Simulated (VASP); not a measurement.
OSZICAR of a VASP run on PbTe (rock salt):

### OSZICAR
```
       N       E                     dE             d eps       ncg     rms          rms(c)
DAV:   1     0.152447513888E+03    0.15245E+03   -0.91616E+03   560   0.138E+03
DAV:   2     0.211219258826E+01   -0.15034E+03   -0.14670E+03   572   0.345E+02
DAV:   3    -0.852659908503E+01   -0.10639E+02   -0.10541E+02   776   0.982E+01
DAV:   4    -0.878111528248E+01   -0.25452E+00   -0.25444E+00   622   0.178E+01
DAV:   5    -0.879266809601E+01   -0.11553E-01   -0.11553E-01   858   0.349E+00    0.462E+00
DAV:   6    -0.870924717119E+01    0.83421E-01   -0.17406E-01   778   0.402E+00    0.294E+00
DAV:   7    -0.870158851452E+01    0.76587E-02   -0.61880E-02   754   0.164E+00    0.887E-01
DAV:   8    -0.870064158700E+01    0.94693E-03   -0.80353E-03   662   0.102E+00    0.165E-01
DAV:   9    -0.870065348201E+01   -0.11895E-04   -0.62633E-04   742   0.290E-01    0.316E-02
DAV:  10    -0.870064774295E+01    0.57391E-05   -0.39929E-05   688   0.642E-02    0.205E-02
DAV:  11    -0.870064866480E+01   -0.92185E-06   -0.27097E-05   720   0.518E-02    0.176E-02
DAV:  12    -0.870064788378E+01    0.78102E-06   -0.33659E-06   570   0.152E-02
   1 F= -.68356029E+01 E0= -.68356029E+01  d E =-.683560E+01
```

### Question
Which electronic solver shows in the log?

### Answer
It is blocked Davidson (ALGO = Normal, or the opening steps of other solvers). The INCAR had ALGO = Normal.

### Question
Can the final energy be trusted as converged?

### Answer
The run converged. It stopped with EDIFF = 1E-6, NELM = 100, NSW = 40 and EDIFFG = -0.02 after 1 ionic step (LDA (Ceperley-Alder, Perdew-Zunger), plane waves, VASP's LDA PAW potentials (set 64)).

The compound is PbTe in the rock salt structure. This run relaxes it under an external pressure of 5 GPa (PSTRESS = 50), so the F and E0 of the last line are enthalpies, with the pressure–volume term included (-6.8356 eV). The energy itself is that of the last DAV line, -8.7006 eV.
